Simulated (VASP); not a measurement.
# TaRu (F-43m) in VASP: further runs

TaRu is run at these levels: r2SCAN; tasks: relaxation of cell and atoms, single point.

All numbers are computed with VASP 6.6.1; they aren't measurements. Logs are shortened: lines on timing, memory, paths and dates and some standing lists are left out, and cuts for length are marked.

### Step 1. The cell of the first run

Symmetry: F-43m, No. 216, cubic system. Conventional cell: a = 5.690 Å, b = 5.690 Å, c = 5.690 Å, α = 90.00°, β = 90.00°, γ = 90.00°. Within 3.3 Å of Ta (site symmetry -43m) lie 4 Ru at 2.46 Å. Within 3.3 Å of Ru (site symmetry -43m) lie 4 Ta at 2.46 Å.

### Step 2. Relaxation of cell and atoms, r2SCAN

Contents of POSCAR:

```
TaRu
1.0
    0.0000000000      2.8450431104      2.8450431104
    2.8450431104      0.0000000000      2.8450431104
    2.8450431104      2.8450431104      0.0000000000
Ta Ru
1 1
Direct
    0.0000000000      0.0000000000      0.0000000000
    0.2500000000      0.2500000000      0.2500000000
```

Contents of INCAR.step1:

```
SYSTEM = TaRu
  ALGO = Normal
  EDIFF = 1E-5
  EDIFFG = -0.005
  ENCUT = 550
  GGA = PE
  GGA_COMPAT = .False.
  IBRION = 2
  ISIF = 3
  ISMEAR = 0
  LASPH = .True.
  LCHARG = .False.
  LREAL = .False.
  LWAVE = .True.
  NELM = 120
  NELMIN = 4
  NSW = 100
  PREC = Accurate
  SIGMA = 0.1
```

Contents of INCAR.step2:

```
SYSTEM = TaRu
  ALGO = Normal
  EDIFF = 1E-7
  EDIFFG = -0.01
  ENCUT = 550
  GGA_COMPAT = .False.
  IBRION = 2
  ISIF = 3
  ISMEAR = 0
  ISTART = 1
  LASPH = .True.
  LCHARG = .False.
  LMIXTAU = .True.
  LREAL = .False.
  LWAVE = .False.
  METAGGA = R2SCAN
  NELM = 120
  NELMIN = 4
  NSW = 100
  PREC = Accurate
  SIGMA = 0.1
```

Contents of KPOINTS:

```
k-points
0
Gamma
  16 16 16
  0 0 0
```

Potentials or basis: VASP PAW PBE potentials, release 64 (Ta_pv, Ru_pv).

Launch:

```sh
> cat potpaw_PBE.64/Ta_pv/POTCAR potpaw_PBE.64/Ru_pv/POTCAR > POTCAR
> cp INCAR.step1 INCAR
> mpirun -np 1 vasp_std > vasp.out
> cp INCAR.step2 INCAR
> mpirun -np 1 vasp_std > vasp.out
```

OUTCAR:

```text
SYSTEM = TaRu
   EDIFF = 1E-7
   EDIFFG = -0.01
   ENCUT = 550
   IBRION = 2
   ISIF = 3
   ISMEAR = 0
   ISTART = 1
   LASPH = .True.
   LREAL = .False.
   METAGGA = R2SCAN
   NELM = 120
   NELMIN = 4
   NSW = 100
   PREC = Accurate

 ion  position               nearest neighbor table
   1  0.000  0.000  0.000-   2 2.46   2 2.46   2 2.46   2 2.46
   2  0.250  0.250  0.250-   1 2.46   1 2.46   1 2.46   1 2.46

  LATTYP: Found a face centered cubic cell.
 ALAT       =     5.6900862208

  Lattice vectors:

 A1 = (   0.0000000000,   2.8450431104,   2.8450431104)
 A2 = (   2.8450431104,   0.0000000000,   2.8450431104)
 A3 = (   2.8450431104,   2.8450431104,   0.0000000000)

Analysis of symmetry for initial positions (statically):
=====================================================================
 Subroutine PRICEL returns:
 Original cell was already a primitive cell.

 Routine SETGRP: Setting up the symmetry group for a
 face centered cubic supercell.

 Subroutine GETGRP returns: Found 24 space group operations
 (whereof 24 operations were pure point group operations)
 out of a pool of 48 trial point group operations.

The static configuration has the point symmetry T_d .

Analysis of symmetry for dynamics (positions and initial velocities):
=====================================================================
 Subroutine PRICEL returns:
 Original cell was already a primitive cell.

 Routine SETGRP: Setting up the symmetry group for a
 face centered cubic supercell.

 Subroutine GETGRP returns: Found 24 space group operations
 (whereof 24 operations were pure point group operations)
 out of a pool of 48 trial point group operations.

The dynamic configuration has the point symmetry T_d .

 Subroutine INISYM returns: Found 24 space group operations
 (whereof 24 operations are pure point group operations),
 and found     1 'primitive' translations

----------------------------------------------------------------------------------------

                                     Primitive cell

  volume of cell :      46.0571

  direct lattice vectors                    reciprocal lattice vectors
     0.000000000  2.845043110  2.845043110    -0.175744261  0.175744261  0.175744261
     2.845043110  0.000000000  2.845043110     0.175744261 -0.175744261  0.175744261
     2.845043110  2.845043110  0.000000000     0.175744261  0.175744261 -0.175744261

  length of vectors
     4.023498552  4.023498552  4.023498552     0.304397990  0.304397990  0.304397990

  position of ions in fractional coordinates (direct lattice)
     0.000000000  0.000000000  0.000000000
     0.250000000  0.250000000  0.250000000

  ion indices of the primitive-cell ions
   primitive index   ion index
                 1           1
                 2           2

----------------------------------------------------------------------------------------

 KPOINTS: k-points

Automatic generation of k-mesh.
 Grid dimensions read from file:
 generate k-points for:   16   16   16

 Generating k-lattice:

  Cartesian coordinates                     Fractional coordinates (reciprocal lattice)
    -0.010984016  0.010984016  0.010984016     0.062500000  0.000000000  0.000000000
     0.010984016 -0.010984016  0.010984016     0.000000000  0.062500000  0.000000000
     0.010984016  0.010984016 -0.010984016     0.000000000  0.000000000  0.062500000

  Length of vectors
     0.019024874  0.019024874  0.019024874

  Shift w.r.t. Gamma in fractional coordinates (k-lattice)
     0.000000000  0.000000000  0.000000000

 Subroutine IBZKPT returns following result:
 ===========================================

 Found    145 irreducible k-points:

 Following reciprocal coordinates:
            Coordinates               Weight
  0.000000  0.000000  0.000000      1.000000
  0.062500  0.000000  0.000000      8.000000
  0.125000  0.000000  0.000000      8.000000
  0.187500  0.000000  0.000000      8.000000
  0.250000  0.000000  0.000000      8.000000
  0.312500  0.000000  0.000000      8.000000
[... 16 lines left out ...]
 -0.125000  0.062500  0.000000     24.000000
 -0.062500  0.062500  0.000000     12.000000
 [... further k-points ...]
   k-points           NKPTS =    145   k-points in BZ     NKDIM =    145   number of bands    NBANDS=     16
   number of dos      NEDOS =    301   number of ions     NIONS =      2
   total plane-waves  NPLWV =  32768
   dimension x,y,z NGX =    32 NGY =   32 NGZ =   32
   dimension x,y,z NGXF=    64 NGYF=   64 NGZF=   64
   ions per type =               1   1
   NGX,Y,Z   is equivalent  to a cutoff of  13.22, 13.22, 13.22 a.u.
   NGXF,Y,Z  is equivalent  to a cutoff of  26.44, 26.44, 26.44 a.u.
 SYSTEM =  TaRu
   PREC   = accura    normal or accurate (medium, high low for compatibility)
   ISTART =      1    job   : 0-new  1-cont  2-samecut
   ICHARG =      0    charge: 1-file 2-atom 10-const
   ISPIN  =      1    spin polarized calculation?
   LNONCOLLINEAR =      F non collinear calculations
   LSORBIT =      F    spin-orbit coupling
   LASPH  =      T    aspherical Exc in radial PAW
   ENCUT  =  550.0 eV  40.42 Ry    6.36 a.u.   7.69  7.69  7.69*2*pi/ulx,y,z
   NELM   =    120;   NELMIN=  4; NELMDL=  0     # of ELM steps
   EDIFF  = 0.1E-06   stopping-criterion for ELM
   LREAL  =      F    real-space projection
   EDIFFG = -.1E-01   stopping-criterion for IOM
   NSW    =    100    number of steps for IOM
   IBRION =      2    ionic relax: 0-MD 1-quasi-New 2-CG
   NFREE  =      1    steps in history (QN), initial steepest desc. (CG)
   ISIF   =      3    stress and relaxation
   ISYM   =      2    0-nonsym 1-usesym 2-fastsym
   POTIM  = 0.5000    time-step for ionic-motion
   TEBEG  =    0.0;   TEEND  =   0.0 temperature during run
   PSTRESS=    0.0 pullay stress
   NELECT =      25.0000    total number of electrons
   NUPDOWN=      -1.0000    fix difference up-down
   EMIN   =  10.00;   EMAX   =-10.00  energy-range for DOS
   EFERMI =   0.00;   METHOD = LEGACY
   ISMEAR =     0;   SIGMA  =   0.10  broadening in eV -4-tet -1-fermi 0-gaus
   EFERMI_NEDOS =   21; number of points for ismear=-14 and -15
   IALGO  =     38    algorithm
   IMIX   =      4    mixing-type and parameters
     AMIX     =   0.40;   BMIX     =  1.00
     AMIX_MAG =   1.60;   BMIX_MAG =  1.00
  volume/ion in A,a.u.               =      23.03       155.40
  Fermi-wavevector in a.u.,A,eV,Ry     =   1.335435  2.523606 24.264437  1.783386
  Thomas-Fermi vector in A             =   2.464139
   LORBIT       =      0    0 simple, 1 ext, 2 COOP (PROOUT), +10 PAW based schemes
   METAGGA = R2SCAN    functional components
   LHFCALC =     F    Hartree Fock is set to
   AEXX    =    0.0000 exact exchange contribution
   IVDW    =     0    specifies the selected vdW correction
   LEPSILON=     F    determine dielectric tensor
   LRPA    =     F    only Hartree local field effects (RPA)
 conjugate gradient relaxation of ions
 non-spin polarized calculation
 Gauss-broadening in eV      SIGMA  =   0.10
  energy-cutoff  :      550.00
  volume of cell :       46.06
 maximum number of plane-waves:      1369
   NGX = 15   NGY = 15   NGZ = 15

--------------------------------------- Ionic step        1  -------------------------------------------

 number of electron      25.0000000 magnetization

 Free energy of the ion-electron system (eV)
  ---------------------------------------------------
  ext. energy  EPLUGINS =         0.00000000
  ---------------------------------------------------
  free energy    TOTEN  =       -71.61473329 eV

  energy without entropy =      -71.59857307  energy(sigma->0) =      -71.60665318

------------------------ aborting loop because EDIFF is reached ----------------------------------------

  FORCE on cell =-STRESS in cart. coord.  units (eV):
  Direction    XX          YY          ZZ          XY          YZ          ZX
  --------------------------------------------------------------------------------------
  -------------------------------------------------------------------------------------
  Total        0.2099434      0.2099434      0.2099434      0.0000000      0.0000000      0.0000000
  in kB        7.3032500      7.3032500      7.3032500      0.0000000      0.0000000      0.0000000
  external PRESSURE =       7.3032500 kB  Pullay stress =       0.0000000 kB
[... 57 lines left out ...]
  energy  without entropy=      -71.5975206524  energy(sigma->0) =      -71.60551394

--------------------------------------- Ionic step        3  -------------------------------------------

 number of electron      25.0000000 magnetization

 Free energy of the ion-electron system (eV)
  ---------------------------------------------------
  ext. energy  EPLUGINS =         0.00000000
  ---------------------------------------------------
  free energy    TOTEN  =       -71.61529834 eV

  energy without entropy =      -71.59920515  energy(sigma->0) =      -71.60725175

 E-fermi :   4.5102     XC(G=0): -11.5378

 val. band max:        4.4960399421   @ k =   0.2500   0.1875   0.0000
 cond. band min:       4.5148640434   @ k =  -0.2500   0.0625   0.0000
 fundamental gap:      0.0188241012
 Fermi energy:         4.5101571963

 k-point     1 :       0.0000    0.0000    0.0000
  band No.  band energies     occupation
      1     -38.6213      2.00000
      2     -38.6213      2.00000
      3     -38.6213      2.00000
      4     -31.0723      2.00000
      5     -31.0723      2.00000
      6     -31.0723      2.00000
[... 8 lines left out ...]
     15       5.7323      0.00000
     16       9.0935      0.00000
[... 420 lines left out ...]
  band No.  band energies     occupation
      1     -38.6234      2.00000
      2     -38.6221      2.00000
      3     -38.6206      2.00000
      4     -31.0751      2.00000
      5     -31.0709      2.00000
      6     -31.0693      2.00000
[... 8 lines left out ...]
     15       5.7870      0.00000
     16       8.9898      0.00000

 [... further k-points ...]

------------------------ aborting loop because EDIFF is reached ----------------------------------------

  FORCE on cell =-STRESS in cart. coord.  units (eV):
  Direction    XX          YY          ZZ          XY          YZ          ZX
  --------------------------------------------------------------------------------------
  -------------------------------------------------------------------------------------
  Total        0.0013412      0.0013412      0.0013412      0.0000000     -0.0000000     -0.0000000
  in kB        0.0464029      0.0464029      0.0464029      0.0000000     -0.0000000     -0.0000000
  external PRESSURE =       0.0464029 kB  Pullay stress =       0.0000000 kB
[... 17 lines left out ...]
  FREE ENERGIE OF THE ION-ELECTRON SYSTEM (eV)
  ---------------------------------------------------
  free  energy   TOTEN  =       -71.6152983418 eV

  energy  without entropy=      -71.5992051546  energy(sigma->0) =      -71.60725175

 reached required accuracy - stopping structural energy minimisation
```

It took 14 min on 1 thread of Intel Xeon 8259CL, shared host; peak memory 0.3 GiB.

Results:

| Quantity | Value |
| --- | --- |
| Free energy | -71.6153 eV |
| Relaxed volume | 23.15 Å³/atom |
| Relaxed cell | a = 4.031 Å, b = 4.031 Å, c = 4.031 Å, α = 60.00°, β = 60.00°, γ = 60.00° |
| Space group after relaxing (to 0.1 Å) | F-43m (No. 216) |
| Energy gained by relaxing | 0.3 meV/atom |
| Ionic steps | 3 |
| Pressure after relaxing | 0.0 GPa |
| Band gap on the k mesh | zero (an odd number of electrons rules out a gap without spin polarisation) |

Step by step:
```csv
step,energy change (eV),largest force (eV/Å),pressure (GPa),volume (Å³)
1,0.0000,0.0000,0.73,46.06
2,0.0012,0.0000,-1.25,46.76
3,-0.0006,0.0000,0.00,46.31
```

Final structure:
```xyz
2
Lattice="0.0000 2.8502 2.8502 2.8502 0.0000 2.8502 2.8502 2.8502 0.0000" Properties=species:S:1:pos:R:3 pbc="T T T"
Ta    0.0000    0.0000    0.0000
Ru    1.4251    1.4251    1.4251
```

Caveat: the PAW data sets were made with another functional, which shifts forces and pressure a little; spin-orbit coupling is left out, which moves the levels of the heavy elements.

### Step 3. Single point, r2SCAN

Edit POSCAR of step 2 so:

```diff
@@ -9,2 +9,2 @@
     0.0000000000      0.0000000000      0.0000000000
-    0.2500000000      0.2500000000      0.2500000000
+    0.7500000000      0.7500000000      0.7500000000
```

Contents of INCAR.step1:

```
  ALGO = Normal
  EDIFF = 1E-5
  ENCUT = 550
  GGA = PE
  GGA_COMPAT = F
  ISMEAR = 0
  LASPH = T
  LCHARG = F
  LREAL = F
  LWAVE = T
  NBANDS = 20
  NELM = 120
  PREC = Accurate
  SIGMA = 0.1
```

Contents of INCAR.step2:

```
  ALGO = Normal
  EDIFF = 1E-6
  ENCUT = 550
  GGA_COMPAT = F
  ISIF = 2
  ISMEAR = 0
  ISTART = 1
  LASPH = T
  LCHARG = F
  LMIXTAU = T
  LREAL = F
  LWAVE = F
  METAGGA = R2SCAN
  NBANDS = 20
  NELM = 120
  PREC = Accurate
  SIGMA = 0.1
```

Contents of KPOINTS:

```
k-points
0
Gamma
  6 6 6
```

Potentials or basis: VASP PAW PBE potentials, release 64 (Ta_pv, Ru_pv).

Launch:

```sh
> cat potpaw_PBE.64/Ta_pv/POTCAR potpaw_PBE.64/Ru_pv/POTCAR > POTCAR
> cp INCAR.step1 INCAR
> mpirun -np 1 vasp_std > vasp.out
> cp INCAR.step2 INCAR
> mpirun -np 1 vasp_std > vasp.out
```

Wall time 1.7 min (1 thread of Intel Xeon 8481C, shared host); peak memory 0.19 GiB.

It converged, with:

- Free energy: -71.6251 eV
- Pressure: 0.7 GPa
- Band gap on the k mesh: zero (an odd number of electrons rules out a gap without spin polarisation)

Levels at points of the mesh, in eV from the Fermi level:
| k point | band 10 | band 11 | band 12 | band 13 | band 14 | band 15 | band 16 | band 17 |
| --- | --- | --- | --- | --- | --- | --- | --- | --- |
| (0.00, 0.00, 0.00) | -2.03 | -2.03 | -2.03 | 1.22 | 1.22 | 1.22 | 4.60 | 4.60 |
| (0.50, 0.00, 0.00) | -2.43 | -2.20 | -2.20 | -0.34 | 2.17 | 2.17 | 3.97 | 3.97 |
| (0.50, 0.50, 0.00) | -2.15 | -1.38 | -0.87 | -0.59 | 1.93 | 4.03 | 4.25 | 4.25 |

Caveat: the PAW data sets were made with another functional, which shifts forces and pressure a little; spin-orbit coupling is left out, which moves the levels of the heavy elements.

The gap in the log of VASP goes by the Fermi energy; the results here count the filled bands.